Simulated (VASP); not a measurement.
# HfAs2S2 (an interface model) in VASP: further runs

Runs on HfAs2S2 (an interface model). Level: LDA. Tasks: single point, relaxation of the atoms.

Everything below comes from runs of VASP 6.6.1. Logs are shortened: lines on timing, memory, paths and dates and some standing lists are left out, and cuts for length are marked.

## (1) The structure

The cell holds a interface, 5 atoms: a = 3.539 Å, b = 3.539 Å, c = 22.280 Å, α = 90.00°, β = 90.00°, γ = 120.00°.

The cell was built by a generator and needn't be a form met in nature.

## (2) Single point, LDA

INCAR reads:

```
SYSTEM = HfAs2S2
ALGO = Normal
DIPOL = 0.5 0.5 0.494
EDIFF = 1E-6
ENCUT = 520
GGA = CA
IDIPOL = 3
ISIF = 2
ISMEAR = 0
LASPH = .TRUE.
LCHARG = .TRUE.
LDIPOL = .TRUE.
LELF = .TRUE.
LREAL = .FALSE.
LVACPOTAV = .TRUE.
LVHAR = .TRUE.
LWAVE = .FALSE.
NBANDS = 24
NELM = 100
PREC = Accurate
SIGMA = 0.04
```

KPOINTS reads:

```
k-points
0
G
  12 12 1
  0 0 0
```

POSCAR reads:

```
HfAs2S2
1.0
    3.5388401855      0.0000000000      0.0000000000
   -1.7694200928      3.0647255006      0.0000000000
    0.0000000000      0.0000000000     22.2800000000
S Hf As
2 1 2
Direct
    0.3333333333      0.6666666667      0.3401704493
    0.6666666667      0.3333333333      0.4708875284
    0.0000000000      0.0000000000      0.4051699843
    0.3333333333      0.6666666667      0.5949262057
    0.0000000000      0.0000000000      0.6565298538
```

Potentials or basis: VASP PAW LDA potentials, release 64 (S, Hf_pv, As).

Run with:

```
$ cat potpaw_LDA.64/S/POTCAR potpaw_LDA.64/Hf_pv/POTCAR potpaw_LDA.64/As/POTCAR > POTCAR
$ mpirun -np 1 vasp_std > vasp.out
```

OUTCAR:

```text
SYSTEM = HfAs2S2
   EDIFF = 1E-6
   ENCUT = 520
   GGA = CA
   ISIF = 2
   ISMEAR = 0
   LASPH = .TRUE.
   LREAL = .FALSE.
   NELM = 100
   PREC = Accurate

 ion  position               nearest neighbor table
   1  0.333  0.667  0.340-   3 2.50   3 2.50   3 2.50
   2  0.667  0.333  0.471-   3 2.51   3 2.51   3 2.51
   3  0.000  0.000  0.405-   1 2.50   1 2.50   1 2.50   2 2.51   2 2.51   2 2.51
   4  0.333  0.667  0.595-   5 2.46   5 2.46   5 2.46
   5  0.000  0.000  0.657-   4 2.46   4 2.46   4 2.46

  LATTYP: Found a hexagonal cell.
 ALAT       =     3.5388401855
 C/A-ratio  =     6.2958480271

  Lattice vectors:

 A1 = (   3.5388401855,   0.0000000000,   0.0000000000)
 A2 = (  -1.7694200928,   3.0647255006,   0.0000000000)
 A3 = (   0.0000000000,   0.0000000000,  22.2800000000)

Analysis of symmetry for initial positions (statically):
=====================================================================
 Subroutine PRICEL returns:
 Original cell was already a primitive cell.

 Routine SETGRP: Setting up the symmetry group for a
 hexagonal supercell.

 Subroutine GETGRP returns: Found  6 space group operations
 (whereof  6 operations were pure point group operations)
 out of a pool of 24 trial point group operations.

The static configuration has the point symmetry C_3v.

Analysis of symmetry for dynamics (positions and initial velocities):
=====================================================================
 Subroutine PRICEL returns:
 Original cell was already a primitive cell.

 Routine SETGRP: Setting up the symmetry group for a
 hexagonal supercell.

 Subroutine GETGRP returns: Found  6 space group operations
 (whereof  6 operations were pure point group operations)
 out of a pool of 24 trial point group operations.

The dynamic configuration has the point symmetry C_3v.

 Subroutine INISYM returns: Found  6 space group operations
 (whereof  6 operations are pure point group operations),
 and found     1 'primitive' translations

----------------------------------------------------------------------------------------

                                     Primitive cell

  volume of cell :     241.6394

  direct lattice vectors                    reciprocal lattice vectors
     3.538840185  0.000000000  0.000000000     0.282578457  0.163146748  0.000000000
    -1.769420093  3.064725501  0.000000000     0.000000000  0.326293497  0.000000000
     0.000000000  0.000000000 22.280000000     0.000000000  0.000000000  0.044883303

  length of vectors
     3.538840185  3.538840186 22.280000000     0.326293497  0.326293497  0.044883303

  position of ions in fractional coordinates (direct lattice)
     0.333333333  0.666666667  0.340170449
     0.666666667  0.333333333  0.470887528
     0.000000000  0.000000000  0.405169984
     0.333333333  0.666666667  0.594926206
     0.000000000  0.000000000  0.656529854

  ion indices of the primitive-cell ions
   primitive index   ion index
                 1           1
                 2           2
                 3           3
                 4           4
                 5           5

----------------------------------------------------------------------------------------

 KPOINTS: k-points

Automatic generation of k-mesh.
 Grid dimensions read from file:
 generate k-points for:   12   12    1

 Generating k-lattice:

  Cartesian coordinates                     Fractional coordinates (reciprocal lattice)
     0.023548205  0.013595562  0.000000000     0.083333333 -0.000000000  0.000000000
     0.000000000  0.027191125  0.000000000     0.000000000  0.083333333  0.000000000
     0.000000000  0.000000000  0.044883303     0.000000000  0.000000000  1.000000000

  Length of vectors
     0.027191125  0.027191125  0.044883303

  Shift w.r.t. Gamma in fractional coordinates (k-lattice)
     0.000000000  0.000000000  0.000000000

 Subroutine IBZKPT returns following result:
 ===========================================

 Found     19 irreducible k-points:

 Following reciprocal coordinates:
            Coordinates               Weight
  0.000000  0.000000  0.000000      1.000000
  0.083333  0.000000  0.000000      6.000000
  0.166667  0.000000  0.000000      6.000000
  0.250000  0.000000  0.000000      6.000000
  0.333333  0.000000  0.000000      6.000000
  0.416667  0.000000  0.000000      6.000000
[... 11 lines left out ...]
  0.333333  0.250000  0.000000     12.000000
  0.333333  0.333333  0.000000      2.000000
   k-points           NKPTS =     19   k-points in BZ     NKDIM =     19   number of bands    NBANDS=     24
   number of dos      NEDOS =    301   number of ions     NIONS =      5
   total plane-waves  NPLWV = 131712
   dimension x,y,z NGX =    28 NGY =   28 NGZ =  168
   dimension x,y,z NGXF=    56 NGYF=   56 NGZF=  336
   ions per type =               2   1   2
   NGX,Y,Z   is equivalent  to a cutoff of  13.15, 13.15, 12.54 a.u.
   NGXF,Y,Z  is equivalent  to a cutoff of  26.31, 26.31, 25.07 a.u.
 SYSTEM =  HfAs2S2
   PREC   = accura    normal or accurate (medium, high low for compatibility)
   ISTART =      0    job   : 0-new  1-cont  2-samecut
   ICHARG =      2    charge: 1-file 2-atom 10-const
   ISPIN  =      1    spin polarized calculation?
   LNONCOLLINEAR =      F non collinear calculations
   LSORBIT =      F    spin-orbit coupling
   LASPH  =      T    aspherical Exc in radial PAW
   ENCUT  =  520.0 eV  38.22 Ry    6.18 a.u.   6.58  6.58 41.43*2*pi/ulx,y,z
   NELM   =    100;   NELMIN=  2; NELMDL= -5     # of ELM steps
   EDIFF  = 0.1E-05   stopping-criterion for ELM
   LREAL  =      F    real-space projection
   EDIFFG = 0.1E-04   stopping-criterion for IOM
   NSW    =      0    number of steps for IOM
   IBRION =     -1    ionic relax: 0-MD 1-quasi-New 2-CG
   NFREE  =      0    steps in history (QN), initial steepest desc. (CG)
   ISIF   =      2    stress and relaxation
   ISYM   =      2    0-nonsym 1-usesym 2-fastsym
   POTIM  = 0.5000    time-step for ionic-motion
   TEBEG  =    0.0;   TEEND  =   0.0 temperature during run
   PSTRESS=    0.0 pullay stress
   NELECT =      32.0000    total number of electrons
   NUPDOWN=      -1.0000    fix difference up-down
   EMIN   =  10.00;   EMAX   =-10.00  energy-range for DOS
   EFERMI =   0.00;   METHOD = LEGACY
   ISMEAR =     0;   SIGMA  =   0.04  broadening in eV -4-tet -1-fermi 0-gaus
   EFERMI_NEDOS =   21; number of points for ismear=-14 and -15
   IALGO  =     38    algorithm
   IMIX   =      4    mixing-type and parameters
     AMIX     =   0.40;   BMIX     =  1.00
     AMIX_MAG =   1.60;   BMIX_MAG =  1.00
  volume/ion in A,a.u.               =      48.33       326.13
  Fermi-wavevector in a.u.,A,eV,Ry     =   0.834454  1.576889  9.473913  0.696313
  Thomas-Fermi vector in A             =   1.947848
   LORBIT       =      0    0 simple, 1 ext, 2 COOP (PROOUT), +10 PAW based schemes
   GGA     = CA    functional components
   LHFCALC =     F    Hartree Fock is set to
   AEXX    =    0.0000 exact exchange contribution
   IVDW    =     0    specifies the selected vdW correction
   LEPSILON=     F    determine dielectric tensor
   LRPA    =     F    only Hartree local field effects (RPA)
 non-spin polarized calculation
 Gauss-broadening in eV      SIGMA  =   0.04
  energy-cutoff  :      520.00
  volume of cell :      241.64
 maximum number of plane-waves:      6575
 NGX is ok and might be reduce to    28
   NGX = 13   NGY = 13   NGZ = 83

 number of electron      31.9999999 magnetization

 dipolmoment           0.000000      0.000000     -0.005837 electrons x Angstroem

 Free energy of the ion-electron system (eV)
  ---------------------------------------------------
  ext. energy  EPLUGINS =         0.00000000
  ---------------------------------------------------
  free energy    TOTEN  =       -35.35465158 eV

  energy without entropy =      -35.35464637  energy(sigma->0) =      -35.35464898

 E-fermi :  -1.1322     XC(G=0):  -5.0187

 val. band max:       -1.2316801107   @ k =   0.0833   0.0000   0.0000
 cond. band min:      -1.0405869701   @ k =   0.5000   0.0000   0.0000
 fundamental gap:      0.1910931407
 Fermi energy:        -1.1321961386

 k-point     1 :       0.0000    0.0000    0.0000
  band No.  band energies     occupation
      1     -32.3060      2.00000
      2     -32.1734      2.00000
      3     -32.1734      2.00000
      4     -15.2581      2.00000
      5     -15.0060      2.00000
      6     -13.5908      2.00000
[... 16 lines left out ...]
     23       3.6718      0.00000
     24       3.7902      0.00000

 k-point     2 :       0.0833    0.0000    0.0000
  band No.  band energies     occupation
      1     -32.3024      2.00000
      2     -32.1916      2.00000
      3     -32.1774      2.00000
      4     -15.1630      2.00000
      5     -14.9130      2.00000
      6     -13.5923      2.00000
[... 16 lines left out ...]
     23       3.3372      0.00000
     24       3.7569      0.00000

 k-point     3 :       0.1667    0.0000    0.0000
  band No.  band energies     occupation
      1     -32.2926      2.00000
      2     -32.2410      2.00000
      3     -32.1885      2.00000
      4     -14.8863      2.00000
      5     -14.6456      2.00000
      6     -13.5949      2.00000
[... 16 lines left out ...]
     23       3.4146      0.00000
     24       3.7664      0.00000

 k-point     4 :       0.2500    0.0000    0.0000
  band No.  band energies     occupation
      1     -32.3084      2.00000
      2     -32.2783      2.00000
      3     -32.2035      2.00000
      4     -14.4690      2.00000
      5     -14.2307      2.00000
      6     -13.5856      2.00000
[... 16 lines left out ...]
     23       3.6004      0.00000
     24       3.9400      0.00000

 k-point     5 :       0.3333    0.0000    0.0000
  band No.  band energies     occupation
      1     -32.3736      2.00000
      2     -32.2650      2.00000
      3     -32.2185      2.00000
      4     -14.0654      2.00000
      5     -13.6904      2.00000
      6     -13.4898      2.00000
[... 16 lines left out ...]
     23       4.0971      0.00000
     24       4.1958      0.00000

 k-point     6 :       0.4167    0.0000    0.0000
  band No.  band energies     occupation
      1     -32.4210      2.00000
      2     -32.2550      2.00000
      3     -32.2294      2.00000
      4     -13.8910      2.00000
      5     -13.3541      2.00000
      6     -12.9596      2.00000
[... 16 lines left out ...]
     23       4.2571      0.00000
     24       4.4188      0.00000
[... 244 lines left out ...]
 k-point    16 :       0.4167    0.1667    0.0000
  band No.  band energies     occupation
      1     -32.4153      2.00000
      2     -32.2758      2.00000
      3     -32.2484      2.00000
      4     -13.7113      2.00000
      5     -13.2881      2.00000
      6     -12.2657      2.00000
[... 16 lines left out ...]
     23       3.7800      0.00000
     24       4.9135      0.00000

 k-point    17 :       0.2500    0.2500    0.0000
  band No.  band energies     occupation
      1     -32.3876      2.00000
      2     -32.2858      2.00000
      3     -32.2512      2.00000
      4     -13.6392      2.00000
      5     -13.4940      2.00000
      6     -12.7291      2.00000
[... 16 lines left out ...]
     23       4.0401      0.00000
     24       5.1558      0.00000

 k-point    18 :       0.3333    0.2500    0.0000
  band No.  band energies     occupation
      1     -32.3896      2.00000
      2     -32.3129      2.00000
      3     -32.2467      2.00000
      4     -13.5807      2.00000
      5     -13.3647      2.00000
      6     -12.0566      2.00000
[... 16 lines left out ...]
     23       4.0340      0.00000
     24       4.9647      0.00000

 k-point    19 :       0.3333    0.3333    0.0000
  band No.  band energies     occupation
      1     -32.3570      2.00000
      2     -32.3563      2.00000
      3     -32.2450      2.00000
      4     -13.5061      2.00000
      5     -13.3746      2.00000
      6     -11.4128      2.00000
[... 16 lines left out ...]
     23       4.0960      0.00000
     24       4.7856      0.00000

------------------------ aborting loop because EDIFF is reached ----------------------------------------

  FORCE on cell =-STRESS in cart. coord.  units (eV):
  Direction    XX          YY          ZZ          XY          YZ          ZX
  --------------------------------------------------------------------------------------
  -------------------------------------------------------------------------------------
  Total        0.2533557      0.2533557      0.0622269     -0.0000000      0.0000000      0.0000000
  in kB        1.6798619      1.6798619      0.4125925     -0.0000000      0.0000000      0.0000000
  external PRESSURE =       1.2574387 kB  Pullay stress =       0.0000000 kB

 VOLUME and BASIS-vectors are now :
 -----------------------------------------------------------------------------
  energy-cutoff  :      520.00
  volume of cell :      241.64
      direct lattice vectors                 reciprocal lattice vectors
     3.538840185  0.000000000  0.000000000     0.282578457  0.163146748  0.000000000
    -1.769420093  3.064725501  0.000000000     0.000000000  0.326293497  0.000000000
     0.000000000  0.000000000 22.280000000     0.000000000  0.000000000  0.044883303

 POSITION                                       TOTAL-FORCE (eV/Angst)
 -----------------------------------------------------------------------------------
     -0.00000      2.04315      7.57900         0.000000      0.000000      0.033929
      1.76942      1.02158     10.49137        -0.000000     -0.000000     -0.032230
      0.00000      0.00000      9.02719        -0.000000      0.000000     -0.003650
     -0.00000      2.04315     13.25496        -0.000000      0.000000     -0.122433
      0.00000      0.00000     14.62749         0.000000      0.000000      0.124384
 -----------------------------------------------------------------------------------
    total drift:                                0.000000     -0.000000      0.000365

  FREE ENERGIE OF THE ION-ELECTRON SYSTEM (eV)
  ---------------------------------------------------
  free  energy   TOTEN  =       -35.3546515802 eV

  energy  without entropy=      -35.3546463741  energy(sigma->0) =      -35.35464898

 vacuum level on the upper side and lower side of the slab         4.377         4.474
```

Wall time 1.8 min (1 thread of Intel Xeon 6975P-C (Granite Rapids), shared host); peak memory 0.35 GiB.

Results:

* Free energy: -35.3547 eV
* Largest force: 0.124 eV/Å
* Band gap on the k mesh: 0.19 eV, indirect (least direct gap 0.99 eV)
* Ionisation potential of the upper face: 5.61 eV

Forces in eV/Å, atoms in the order of the input:
```
S    0.000  0.000  0.034
S    0.000  0.000 -0.032
Hf   0.000  0.000 -0.004
As   0.000  0.000 -0.122
As   0.000  0.000  0.124
```

Caveat: spin-orbit coupling is left out, which moves the levels of the heavy elements.

(Continued in part 2 of 2.)
